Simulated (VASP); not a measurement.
Consider the following.

```
V
1.0
   -1.49397     1.49397     1.49397
    1.49397    -1.49397     1.49397
    1.49397     1.49397    -1.49397
V
1
Direct
  0.00000   0.00000   0.00000
```

All values below come from PBE GGA, VASP's PBE PAW potentials (set 64) (plane waves; VASP 6.6.1). Run with 480 eV cut-off, 20×20×20 Γ-centred mesh, first-order Methfessel-Paxton smearing of 0.10 eV, potentials V_sv.

Each row applies one change to this cell, which was relaxed at other settings and keeps the small stress of the first row; at a fixed cut-off the stress holds a Pulay part, so it need not integrate to ΔE exactly. Stress is in GPa, positive when the cell is compressed.

```
change                      ΔE (meV/atom)     σxx     σyy     σzz  largest shear component, with its sign (GPa)  largest force (eV/Å)
--------------------------  -------------  ------  ------  ------  --------------------------------------------  --------------------
none                                  0.0    1.55    1.55    1.55                                          0.00                 0.000
isotropic strain of +0.5 %           -0.7   -1.21   -1.21   -1.21                                          0.00                 0.000
isotropic strain of -0.5 %            4.2    4.49    4.49    4.49                                          0.00                 0.000
isotropic strain of +1.0 %            2.0   -3.81   -3.81   -3.81                                          0.00                 0.000
isotropic strain of -1.0 %              ?       ?       ?       ?                                             ?                     ?
isotropic strain of +1.5 %            7.9   -6.25   -6.25   -6.25                                          0.00                 0.000
isotropic strain of -1.5 %           24.0   10.93   10.93   10.93                                          0.00                 0.000
isotropic strain of +2.0 %           17.0   -8.53   -8.53   -8.53                                          0.00                 0.000
isotropic strain of -2.0 %           39.7   14.44   14.44   14.44                                          0.00                 0.000
isotropic strain of +2.5 %           29.1  -10.67  -10.67  -10.67                                          0.00                 0.000
isotropic strain of -2.5 %           59.7   18.16   18.16   18.16                                          0.00                 0.000
isotropic strain of +3.0 %              ?       ?       ?       ?                                             ?                     ?
isotropic strain of -3.0 %           83.9   22.10   22.10   22.10                                          0.00                 0.000
```

Some entries are withheld; supply them.

- isotropic strain of -1.0 %, ΔE (meV/atom): 12.2
- isotropic strain of -1.0 %, σxx: 7.62
- isotropic strain of -1.0 %, σyy: 7.62
- isotropic strain of -1.0 %, σzz: 7.62
- isotropic strain of -1.0 %, largest shear component, with its sign (GPa): 0.00
- isotropic strain of -1.0 %, largest force (eV/Å): 0.000
- isotropic strain of +3.0 %, ΔE (meV/atom): 44.0
- isotropic strain of +3.0 %, σxx: -12.66
- isotropic strain of +3.0 %, σyy: -12.66
- isotropic strain of +3.0 %, σzz: -12.66
- isotropic strain of +3.0 %, largest shear component, with its sign (GPa): 0.00
- isotropic strain of +3.0 %, largest force (eV/Å): 0.000

Failed runs are left out, and for metals the shear rows, which the mesh's noise covers.

The compound is V in the bcc structure. The run is not spin-polarised, so no magnetic state was tried.
